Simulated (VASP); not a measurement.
Calculation: optB88-vdW, VASP's PBE PAW potentials (set 64) (plane waves; VASP).

Input for VASP

**POSCAR**
```
K2S
1
    0.0000000000     3.6851217586     3.6851217586
    3.6851217586     0.0000000000     3.6851217586
    3.6851217586     3.6851217586     0.0000000000
K S
2 1
Direct
  0.2500000000   0.2500000000   0.2500000000
  0.7500000000   0.7500000000   0.7500000000
  0.0000000000   0.0000000000   0.0000000000
```

### INCAR
```
# general
SYSTEM   = K2S
PREC     = Accurate
ENCUT    = 520
LREAL    = F
LASPH    = T

# electronic loop
EDIFF    = 1E-7
NELM     = 100
ALGO     = Normal

# smearing
ISMEAR   = -5

# functional
GGA      = BO
LUSE_VDW = T
AGGAC    = 0.0
PARAM1   = 0.1833333333
PARAM2   = 0.22

# ions
ISIF     = 2

# output
LWAVE    = F
LCHARG   = T
LORBIT   = 11
NEDOS    = 601

# other
LEFG     = T
```

**KPOINTS**
```
Regular mesh
0
gamma
 6 6 6
```

POTCAR, in this order: K_sv S (PBE.64 set). Program: vasp_std.

The run wrote:

**OUTCAR**
```
 ion  position               nearest neighbor table
   1  0.250  0.250  0.250-   3 3.19   3 3.19   3 3.19   3 3.19   2 3.69   2 3.69   2 3.69   2 3.69
                             2 3.69   2 3.69
   2  0.750  0.750  0.750-   3 3.19   3 3.19   3 3.19   3 3.19   1 3.69   1 3.69   1 3.69   1 3.69
                             1 3.69   1 3.69
   3  0.000  0.000  0.000-   1 3.19   2 3.19   2 3.19   2 3.19   2 3.19   1 3.19   1 3.19   1 3.19
  LATTYP: Found a face centered cubic cell.
 ALAT       =     7.3702435172
 Subroutine PRICEL returns:
 Original cell was already a primitive cell.
 Subroutine GETGRP returns: Found 48 space group operations
The static configuration has the point symmetry O_h .
The dynamic configuration has the point symmetry O_h .
 Subroutine INISYM returns: Found 48 space group operations
 Subroutine IBZKPT returns following result:
 Found     16 irreducible k-points:

 Following reciprocal coordinates:
            Coordinates               Weight
  0.000000  0.000000  0.000000      1.000000
  0.166667  0.000000  0.000000      8.000000
  0.333333  0.000000  0.000000      8.000000
  0.500000  0.000000  0.000000      4.000000
  0.166667  0.166667  0.000000      6.000000
  0.333333  0.166667  0.000000     24.000000
  0.500000  0.166667  0.000000     24.000000
 -0.333333  0.166667  0.000000     24.000000
 -0.166667  0.166667  0.000000     12.000000
  0.333333  0.333333  0.000000      6.000000
  0.500000  0.333333  0.000000     24.000000
 -0.333333  0.333333  0.000000     12.000000
  0.500000  0.500000  0.000000      3.000000
  0.500000  0.333333  0.166667     24.000000
 -0.333333  0.333333  0.166667     24.000000
 -0.333333  0.500000  0.166667     12.000000
   k-points           NKPTS =     16   k-points in BZ     NKDIM =     16   number of bands    NBANDS=     16
   number of dos      NEDOS =    601   number of ions     NIONS =      3
   total plane-waves  NPLWV =  64000
   dimension x,y,z NGX =    40 NGY =   40 NGZ =   40
   dimension x,y,z NGXF=    80 NGYF=   80 NGZF=   80
...
```

### OSZICAR
```
       N       E                     dE             d eps       ncg     rms          rms(c)
DAV:   1     0.167689334497E+03    0.16769E+03   -0.11415E+04   512   0.131E+03
DAV:   2     0.795735561168E+01   -0.15973E+03   -0.15842E+03   568   0.346E+02
DAV:   3    -0.500947963391E+01   -0.12967E+02   -0.12948E+02   968   0.780E+01
DAV:   4    -0.529605275746E+01   -0.28657E+00   -0.28649E+00   728   0.110E+01
DAV:   5    -0.530890438863E+01   -0.12852E-01   -0.12852E-01   832   0.145E+00    0.591E+00
DAV:   6    -0.383934488705E+01    0.14696E+01   -0.46025E+00   632   0.893E+00    0.531E+00
DAV:   7    -0.375224110974E+01    0.87104E-01   -0.11198E+00   640   0.388E+00    0.407E+00
DAV:   8    -0.375763740026E+01   -0.53963E-02   -0.22601E-01   576   0.212E+00    0.532E-01
DAV:   9    -0.374874127264E+01    0.88961E-02   -0.70021E-02   624   0.885E-01    0.438E-01
DAV:  10    -0.375120664852E+01   -0.24654E-02   -0.47447E-03   528   0.355E-01    0.166E-01
DAV:  11    -0.375125396805E+01   -0.47320E-04   -0.17649E-03   640   0.151E-01    0.439E-02
DAV:  12    -0.375131361356E+01   -0.59646E-04   -0.29537E-04   632   0.595E-02    0.556E-02
DAV:  13    -0.375131848821E+01   -0.48746E-05   -0.80063E-05   792   0.324E-02    0.511E-03
DAV:  14    -0.375131848521E+01    0.29991E-08   -0.55822E-06   592   0.102E-02    0.429E-03
DAV:  15    -0.375131842929E+01    0.55916E-07   -0.60458E-07   520   0.338E-03
   1 F= -.37513184E+01 E0= -.37513184E+01  d E =0.000000E+00
```

**OUTCAR**
```
------------------------ aborting loop because EDIFF is reached ----------------------------------------
  FORCE on cell =-STRESS in cart. coord.  units (eV):
  Direction    XX          YY          ZZ          XY          YZ          ZX
  --------------------------------------------------------------------------------------
  Total       -0.0093270     -0.0093270     -0.0093270      0.0000000      0.0000000      0.0000000
  in kB       -0.1493033     -0.1493033     -0.1493033      0.0000000      0.0000000      0.0000000
  external PRESSURE =      -0.1493033 kB  Pullay stress =       0.0000000 kB
  volume of cell :      100.09
      direct lattice vectors                 reciprocal lattice vectors
     0.000000000  3.685121759  3.685121759    -0.135680727  0.135680727  0.135680727
     3.685121759  0.000000000  3.685121759     0.135680727 -0.135680727  0.135680727
     3.685121759  3.685121759  0.000000000     0.135680727  0.135680727 -0.135680727
  FREE ENERGIE OF THE ION-ELECTRON SYSTEM (eV)
  ---------------------------------------------------
  free  energy   TOTEN  =        -3.7513184293 eV

  energy  without entropy=       -3.7513184293  energy(sigma->0) =       -3.75131843

 total charge

# of ion       s       p       d       tot
------------------------------------------
    1        1.964   5.539   0.036   7.539
    2        1.964   5.539   0.036   7.539
    3        1.323   2.403   0.000   3.726
--------------------------------------------------
tot          5.251  13.480   0.073  18.804

 Electric field gradients after diagonalization (V/A^2)
 (convention: |V_zz| > |V_xx| > |V_yy|)
----------------------------------------------------------------------
 ion       V_xx      V_yy      V_zz     asymmetry (V_yy - V_xx)/ V_zz
----------------------------------------------------------------------
   1      -0.000    -0.000     0.000       0.000
   2      -0.000    -0.000     0.000       0.000
   3       0.000     0.000    -0.001       0.000
```
(Selected blocks of OUTCAR.)

The compound is K2S in the antifluorite structure. It was relaxed first.
